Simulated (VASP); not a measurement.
# BeB2 (P-3m1) in VASP: further runs

BeB2 is run at these levels: PBEsol; tasks: single point, relaxation of cell and atoms.

All numbers are computed with VASP 6.6.1; they aren't measurements. Logs are shortened: lines on timing, memory, paths and dates and some standing lists are left out, and cuts for length are marked.

### Step 1. The cell of the first run

The structure is trigonal, space group P-3m1 (No. 164). The conventional cell has a = 2.180 Å, b = 2.180 Å, c = 4.372 Å, α = 90.00°, β = 90.00°, γ = 120.00°. Be (site symmetry -3m) has 6 B at 1.98 Å and 6 Be at 2.18 Å within 2.6 Å. B (site symmetry 3m) has 9 B at 1.82 to 2.18 Å and 3 Be at 1.98 Å within 2.4 Å.

### Step 2. Single point, PBEsol

Input file INCAR:

```
  PREC = Accurate
  ENCUT = 600
  EDIFF = 1E-6
  ISMEAR = -1
  SIGMA = 0.1
  LREAL = F
  LASPH = T
  NELM = 120
  ALGO = Normal
  ISIF = 2
  LWAVE = F
  LCHARG = F
  GGA = PS
  NBANDS = 11
  GGA_COMPAT = F
```

Input file KPOINTS:

```
Automatic mesh
0
Gamma
  8 8 4
```

Input file POSCAR:

```
BeB2
1.0
    2.1802651728      0.0000000000      0.0000000000
   -1.0901325864      1.8881650266      0.0000000000
    0.0000000000      0.0000000000      4.3717167140
Be B
1 2
Direct
    0.0000000000      0.0000000000      0.0000000000
    0.3333333333      0.6666666667      0.3500629213
    0.6666666667      0.3333333333      0.6499370787
```

Potentials or basis: VASP PAW PBE potentials, release 64 (Be, B).

Launch:

```
> cat potpaw_PBE.64/Be/POTCAR potpaw_PBE.64/B/POTCAR > POTCAR
> mpirun -np 1 vasp_std > vasp.out
```

OUTCAR:

```text
PREC = Accurate
   ENCUT = 600
   EDIFF = 1E-6
   ISMEAR = -1
   LREAL = F
   LASPH = T
   NELM = 120
   ISIF = 2
   GGA = PS

 ion  position               nearest neighbor table
   1  0.000  0.000  0.000-   2 1.98   3 1.98   2 1.98   3 1.98   3 1.98   2 1.98
   2  0.333  0.667  0.350-   3 1.82   3 1.82   3 1.82   1 1.98   1 1.98   1 1.98
   3  0.667  0.333  0.650-   2 1.82   2 1.82   2 1.82   1 1.98   1 1.98   1 1.98

  LATTYP: Found a hexagonal cell.
 ALAT       =     2.1802651728
 C/A-ratio  =     2.0051307376

  Lattice vectors:

 A1 = (   2.1802651728,   0.0000000000,   0.0000000000)
 A2 = (  -1.0901325864,   1.8881650266,   0.0000000000)
 A3 = (   0.0000000000,   0.0000000000,   4.3717167140)

Analysis of symmetry for initial positions (statically):
=====================================================================
 Subroutine PRICEL returns:
 Original cell was already a primitive cell.

 Routine SETGRP: Setting up the symmetry group for a
 hexagonal supercell.

 Subroutine GETGRP returns: Found 12 space group operations
 (whereof 12 operations were pure point group operations)
 out of a pool of 24 trial point group operations.

The static configuration has the point symmetry D_3d.

Analysis of symmetry for dynamics (positions and initial velocities):
=====================================================================
 Subroutine PRICEL returns:
 Original cell was already a primitive cell.

 Routine SETGRP: Setting up the symmetry group for a
 hexagonal supercell.

 Subroutine GETGRP returns: Found 12 space group operations
 (whereof 12 operations were pure point group operations)
 out of a pool of 24 trial point group operations.

The dynamic configuration has the point symmetry D_3d.

 Subroutine INISYM returns: Found 12 space group operations
 (whereof 12 operations are pure point group operations),
 and found     1 'primitive' translations

----------------------------------------------------------------------------------------

                                     Primitive cell

  volume of cell :      17.9970

  direct lattice vectors                    reciprocal lattice vectors
     2.180265173  0.000000000  0.000000000     0.458659805  0.264807362  0.000000000
    -1.090132586  1.888165027  0.000000000     0.000000000  0.529614724  0.000000000
     0.000000000  0.000000000  4.371716714     0.000000000  0.000000000  0.228743092

  length of vectors
     2.180265173  2.180265173  4.371716714     0.529614724  0.529614724  0.228743092

  position of ions in fractional coordinates (direct lattice)
     0.000000000  0.000000000  0.000000000
     0.333333333  0.666666667  0.350062921
     0.666666667  0.333333333  0.649937079

  ion indices of the primitive-cell ions
   primitive index   ion index
                 1           1
                 2           2
                 3           3

----------------------------------------------------------------------------------------

 KPOINTS: Automatic mesh

Automatic generation of k-mesh.
 Grid dimensions read from file:
 generate k-points for:    8    8    4

 Generating k-lattice:

  Cartesian coordinates                     Fractional coordinates (reciprocal lattice)
     0.057332476  0.033100920  0.000000000     0.125000000  0.000000000  0.000000000
     0.000000000  0.066201841  0.000000000     0.000000000  0.125000000  0.000000000
     0.000000000  0.000000000  0.057185773     0.000000000  0.000000000  0.250000000

  Length of vectors
     0.066201841  0.066201841  0.057185773

  Shift w.r.t. Gamma in fractional coordinates (k-lattice)
     0.000000000  0.000000000  0.000000000

 Subroutine IBZKPT returns following result:
 ===========================================

 Found     35 irreducible k-points:

 Following reciprocal coordinates:
            Coordinates               Weight
  0.000000  0.000000  0.000000      1.000000
  0.125000 -0.000000  0.000000      6.000000
  0.250000 -0.000000  0.000000      6.000000
  0.375000  0.000000  0.000000      6.000000
  0.500000 -0.000000  0.000000      3.000000
  0.125000  0.125000  0.000000      6.000000
[... 16 lines left out ...]
 -0.125000  0.500000  0.250000     12.000000
  0.250000  0.250000  0.250000     12.000000
 [... further k-points ...]
   k-points           NKPTS =     35   k-points in BZ     NKDIM =     35   number of bands    NBANDS=     11
   number of dos      NEDOS =    301   number of ions     NIONS =      3
   total plane-waves  NPLWV =  11664
   dimension x,y,z NGX =    18 NGY =   18 NGZ =   36
   dimension x,y,z NGXF=    36 NGYF=   36 NGZF=   72
   ions per type =               1   2
   NGX,Y,Z   is equivalent  to a cutoff of  13.73, 13.73, 13.69 a.u.
   NGXF,Y,Z  is equivalent  to a cutoff of  27.45, 27.45, 27.38 a.u.
 SYSTEM =  unknown system
   PREC   = accura    normal or accurate (medium, high low for compatibility)
   ISTART =      0    job   : 0-new  1-cont  2-samecut
   ICHARG =      2    charge: 1-file 2-atom 10-const
[... 62 lines left out ...]
  band No.  band energies     occupation
      1      -7.9015      2.00000
      2      -1.4835      2.00000
      3      -0.0857      2.00000
      4      18.7054      0.00000
      5      19.3850      0.00000
      6      19.3850      0.00000
      7      20.4207      0.00000
      8      22.2778      0.00000
      9      22.2778      0.00000
     10      29.0078      0.00000
     11      29.0078      0.00000

 k-point     2 :       0.1250   -0.0000    0.0000
  band No.  band energies     occupation
      1      -7.3887      2.00000
      2      -0.9593      2.00000
      3       0.3876      2.00000
      4      16.0793      0.00000
      5      17.7522      0.00000
      6      18.8635      0.00000
      7      20.9810      0.00000
      8      22.0344      0.00000
      9      22.5329      0.00000
     10      25.9964      0.00000
     11      27.7535      0.00000

 k-point     3 :       0.2500   -0.0000    0.0000
  band No.  band energies     occupation
      1      -5.8505      2.00000
      2       0.5682      2.00000
      3       1.7652      2.00000
      4      10.7566      0.00011
      5      15.4627      0.00000
      6      17.7531      0.00000
      7      19.0841      0.00000
      8      20.8916      0.00000
      9      21.7236      0.00000
     10      22.8592      0.00000
     11      25.6044      0.00000

 k-point     4 :       0.3750    0.0000    0.0000
  band No.  band energies     occupation
      1      -3.2999      2.00000
      2       2.5736      2.00000
      3       3.6703      2.00000
      4       6.1970      2.00000
      5      12.5050      0.00000
      6      13.9000      0.00000
      7      15.4583      0.00000
      8      20.6886      0.00000
      9      20.9645      0.00000
     10      24.0398      0.00000
     11      24.6092      0.00000

 k-point     5 :       0.5000   -0.0000    0.0000
  band No.  band energies     occupation
      1      -0.0119      2.00000
      2       0.3424      2.00000
      3       4.7499      2.00000
      4       7.9373      2.00000
      5       8.0001      2.00000
      6      13.1635      0.00000
      7      13.3584      0.00000
      8      20.2770      0.00000
      9      22.1992      0.00000
     10      23.4898      0.00000
     11      23.5029      0.00000
[... 211 lines left out ...]
 k-point    21 :      -0.1250    0.3750    0.2500
  band No.  band energies     occupation
      1      -4.1424      2.00000
      2       0.3137      2.00000
      3       5.6340      2.00000
      4       8.1682      2.00000
      5      12.2221      0.00000
      6      13.2079      0.00000
      7      17.1651      0.00000
      8      19.2829      0.00000
      9      20.5411      0.00000
     10      24.4605      0.00000
     11      24.8565      0.00000

 k-point    22 :       0.3750    0.1250    0.2500
  band No.  band energies     occupation
      1      -1.0625      2.00000
      2       1.8334      2.00000
      3       4.7181      2.00000
      4       6.4956      2.00000
      5      10.5990      0.00053
      6      12.4369      0.00000
      7      13.5509      0.00000
      8      17.1473      0.00000
      9      20.1953      0.00000
     10      23.1189      0.00000
     11      24.6984      0.00000

 k-point    23 :      -0.1250    0.5000    0.2500
  band No.  band energies     occupation
      1      -1.1617      2.00000
      2       2.5113      2.00000
      3       3.5845      2.00000
      4       8.4622      2.00000
      5       8.8176      1.99986
      6      11.1585      0.00000
      7      15.7742      0.00000
      8      17.0284      0.00000
      9      20.6625      0.00000
     10      22.7519      0.00000
     11      23.9514      0.00000

 k-point    24 :       0.2500    0.2500    0.2500
  band No.  band energies     occupation
      1      -1.5752      2.00000
      2       2.4933      2.00000
      3       6.5793      2.00000
      4       6.7168      2.00000
      5       8.1001      2.00000
      6      11.3528      0.00000
      7      13.9150      0.00000
      8      17.8227      0.00000
      9      19.7428      0.00000
     10      21.8340      0.00000
     11      24.7412      0.00000

 [... further k-points ...]
[... 5 lines left out ...]
  --------------------------------------------------------------------------------------
  -------------------------------------------------------------------------------------
  Total        3.2841542      3.2841542      3.3128149      0.0000000      0.0000000     -0.0000000
  in kB      292.3700225    292.3700225    294.9215243      0.0000000      0.0000000     -0.0000000
  external PRESSURE =     293.2205231 kB  Pullay stress =       0.0000000 kB

 VOLUME and BASIS-vectors are now :
 -----------------------------------------------------------------------------
  energy-cutoff  :      600.00
  volume of cell :       18.00
      direct lattice vectors                 reciprocal lattice vectors
     2.180265173  0.000000000  0.000000000     0.458659805  0.264807362  0.000000000
    -1.090132586  1.888165027  0.000000000     0.000000000  0.529614724  0.000000000
     0.000000000  0.000000000  4.371716714     0.000000000  0.000000000  0.228743092

 POSITION                                       TOTAL-FORCE (eV/Angst)
 -----------------------------------------------------------------------------------
      0.00000      0.00000      0.00000         0.000000      0.000000      0.000000
     -0.00000      1.25878      1.53038         0.000000     -0.000000     -0.002431
      1.09013      0.62939      2.84134        -0.000000      0.000000      0.002431
 -----------------------------------------------------------------------------------
    total drift:                               -0.000000      0.000000      0.000000

  FREE ENERGIE OF THE ION-ELECTRON SYSTEM (eV)
  ---------------------------------------------------
  free  energy   TOTEN  =       -15.8181523232 eV

  energy  without entropy=      -15.8076958158  energy(sigma->0) =      -15.81292407
```

It took 10 s on 1 thread of Intel Xeon 8259CL, shared host; peak memory 0.13 GiB.

Results:

```
Free energy            : -15.8182 eV
Pressure               : 29.3 GPa
Band gap on the k mesh : zero (band 4 reaches 18.71 eV, above the bottom of band 5 at 6.95 eV)
```

Forces in eV/Å, atoms in the order of the input:
```
Be   0.000  0.000  0.000
B    0.000  0.000 -0.002
B    0.000  0.000  0.002
```

Caveat: the k points lie up to 0.42 Å⁻¹ apart; the PAW data sets were made with another functional, which shifts forces and pressure a little.

### Step 3. Single point, PBEsol

This run uses another cell than the first one, of 6.83 Å³/atom, 1.139 times its volume.

Input file INCAR:

```
SYSTEM = BeB2
ALGO     = Normal         ! electronic algorithm
EDIFF    = 1E-6           ! SCF threshold, eV
ENCUT    = 600            ! plane-wave cutoff, eV
GGA      = PS             ! functional
GGA_COMPAT= .False.      
ISIF     = 2              ! what is computed and relaxed
ISMEAR   = -1             ! smearing method
LASPH    = .True.         ! aspherical terms in the spheres
LCHARG   = .True.         ! write CHGCAR
LELF     = .True.         ! ELF
LREAL    = .False.        ! projectors in reciprocal space
LVHAR    = .True.       
LWAVE    = .False.        ! write WAVECAR
NBANDS   = 11             ! bands
NELM     = 120            ! most SCF steps
PREC     = Accurate       ! precision mode
SIGMA    = 0.1            ! smearing width, eV
```

Input file KPOINTS:

```
k-points
0
Gamma
  8 8 4
  0 0 0
```

Input file POSCAR:

```
BeB2
1.0
    2.2909350988      0.0000000000      0.0000000000
   -1.1454675494      1.9840079940      0.0000000000
    0.0000000000      0.0000000000      4.5112438409
Be B
1 2
Direct
    0.0000000000      0.0000000000      0.0000000000
    0.3333333333      0.6666666667      0.3535683754
    0.6666666667      0.3333333333      0.6464316246
```

Potentials or basis: VASP PAW PBE potentials, release 64 (Be, B).

Launch:

```
> cat potpaw_PBE.64/Be/POTCAR potpaw_PBE.64/B/POTCAR > POTCAR
> mpirun -np 1 vasp_std > vasp.out
```

Run time: 11 s. Hardware: 1 thread of Intel Xeon 8259CL, shared host; peak memory 0.13 GiB.

The run converged. Its results:

```
Free energy            : -16.0226 eV
Pressure               : -0.4 GPa
Largest force          : 0.005 eV/Å
Band gap on the k mesh : zero (band 4 reaches 16.53 eV, above the bottom of band 5 at 5.56 eV)
```

Forces in eV/Å, atoms in the order of the input:
```
Be   0.000  0.000  0.000
B    0.000  0.000 -0.005
B    0.000  0.000  0.005
```

Stress tensor (GPa, compression positive):
```
-0.48  0.00  0.00
 0.00 -0.48  0.00
 0.00  0.00 -0.35
```

Levels at points of the mesh, in eV from the Fermi level:
```tsv
k point	band 1	band 2	band 3	band 4	band 5	band 6	band 7	band 8	band 9
(0.00, 0.00, 0.00)	-16.50	-10.26	-9.00	8.08	8.08	8.27	10.41	10.95	10.95
(0.50, 0.00, 0.00)	-9.07	-8.96	-4.52	-1.97	-1.62	2.80	2.97	9.48	11.39
(0.00, 0.00, 0.50)	-16.13	-12.66	-5.11	1.97	8.10	8.10	11.17	11.17	16.32
(0.50, 0.00, 0.50)	-9.04	-8.34	-6.18	-3.65	3.20	3.23	4.43	7.37	7.91
```

Caveat: the k points lie up to 0.40 Å⁻¹ apart; the PAW data sets were made with another functional, which shifts forces and pressure a little.

### Step 4. Relaxation of cell and atoms, PBEsol

This run uses another cell than the first one, of 8.60 Å³/atom, 1.433 times its volume.

Input file INCAR:

```
SYSTEM = BeB2
PREC = Accurate
ENCUT = 600
EDIFF = 1E-7
ISMEAR = -1
SIGMA = 0.1
LREAL = .FALSE.
LASPH = .TRUE.
NELM = 120
ALGO = Normal
ISIF = 3
LWAVE = .FALSE.
LCHARG = .FALSE.
GGA = PS
IBRION = 2
NSW = 80
EDIFFG = -0.01
GGA_COMPAT = .FALSE.
NELMIN = 4
```

Input file KPOINTS:

```
Automatic mesh
0
G
  8 8 4
  0 0 0
```

Input file POSCAR:

```
BeB2
1.0
    2.6500000000      0.0000000000      0.0000000000
   -1.3250000000      2.2949673200      0.0000000000
    0.0000000000      0.0000000000      4.2400000000
Be B
1 2
Direct
    0.0000000000      0.0000000000      0.0000000000
    0.3333333333      0.6666666667      0.2500000000
    0.6666666667      0.3333333333      0.7500000000
```

Launch:

```
> cat potpaw_PBE.64/Be/POTCAR potpaw_PBE.64/B/POTCAR > POTCAR
> mpirun -np 1 vasp_std > vasp.out
```

It took 2.7 min on 1 thread of Intel Xeon 8259CL, shared host; peak memory 0.16 GiB.

The run converged. Its results:

```yaml
Free_energy: -16.0244 eV
Relaxed_volume: 6.82 Å³/atom
Relaxed_cell: a = 2.289 Å, b = 2.289 Å, c = 4.510 Å, α = 90.00°, β = 90.00°, γ = 120.00°
Space_group_after_relaxing_to_0.05_Å: P-3m1 (No. 164)
Energy_gained_by_relaxing: 1130.8 meV/atom
Ionic_steps: 19
Pressure_after_relaxing: 0.0 GPa
Band_gap_on_the_k_mesh: zero (band 4 reaches 16.58 eV, above the bottom of band 5 at 5.58 eV)
```

Step by step:
```csv
step,energy change (eV),largest force (eV/Å),pressure (GPa),volume (Å³)
1,0.0000,3.0964,2.13,25.79
2,-1.0038,3.3969,-13.32,26.21
3,-2.5598,0.6547,-26.13,27.22
4,-2.8476,1.7138,-4.07,23.89
5,-2.8801,0.9989,-10.95,24.61
6,-3.0103,0.8310,-8.72,23.61
7,-3.1090,0.8524,5.55,20.76
8,-3.1463,0.0481,-1.91,21.91
9,-3.1494,0.1165,-0.61,21.67
10,-3.2649,0.2392,1.62,20.89
11,-3.0754,1.5920,15.38,18.49
12,-3.3392,0.5337,4.09,20.18
13,-3.3400,0.9456,6.69,19.70
14,-3.3468,0.7094,5.31,19.94
15,-3.3899,0.0954,-0.13,20.39
16,-3.3904,0.1528,0.37,20.34
17,-3.3921,0.0128,0.64,20.38
18,-3.3921,0.0145,0.65,20.38
19,-3.3923,0.0003,-0.04,20.46
```

Final structure:
```
Be B
1.0
     2.28873    0.00000    0.00000
    -1.14437    1.98210    0.00000
     0.00000    0.00000    4.50967
Be B
1 2
Direct
  0.00000 0.00000 0.00000
  0.33333 0.66667 0.35345
  0.66667 0.33333 0.64655
```

Levels at points of the mesh, in eV from the Fermi level:
```csv
k point,band 2,band 3,band 4,band 5,band 6,band 7
"(0.00, 0.00, 0.00)",-10.28,-9.02,8.11,8.11,8.28,10.40
"(0.50, 0.00, 0.00)",-8.97,-4.53,-1.97,-1.62,2.82,2.97
"(0.00, 0.00, 0.50)",-12.68,-5.13,1.96,8.13,8.13,11.19
"(0.50, 0.00, 0.50)",-8.35,-6.19,-3.66,3.22,3.23,4.43
```

Caveat: the k points lie up to 0.40 Å⁻¹ apart in the final cell; the volume moved by over 15 % at a fixed basis, so the end points are rough; the PAW data sets were made with another functional, which shifts forces and pressure a little.

### Step 5. Overview

| task | cell | gap on the mesh (eV) | pressure (GPa) |
| --- | --- | --- | --- |
| single point | a = 2.180, b = 2.180, c = 4.372 Å, angles 90.0, 90.0, 120.0°, 3 atoms | none | 29.3 |
| single point | a = 2.291, b = 2.291, c = 4.511 Å, angles 90.0, 90.0, 120.0°, 3 atoms | none | -0.4 |
| relaxation of cell and atoms | relaxed from a = 2.650, b = 2.650, c = 4.240 Å, angles 90.0, 90.0, 120.0°, 3 atoms | none | 0.0 |

Alike in all rows: level PBEsol; potentials or basis VASP PAW PBE potentials, release 64 (Be, B); no spin polarisation; k mesh 8 × 8 × 4; cutoff (eV) 600; smearing fermi-dirac 0.1 eV.

Caveats: all runs use coarse meshes; the PAW data sets were made with another functional, which shifts forces and pressure a little; the volume moved by over 15 % at a fixed basis, so the end points are rough (some runs).

Total energies depend on the potentials used, so only differences within one code and one set of settings carry meaning.
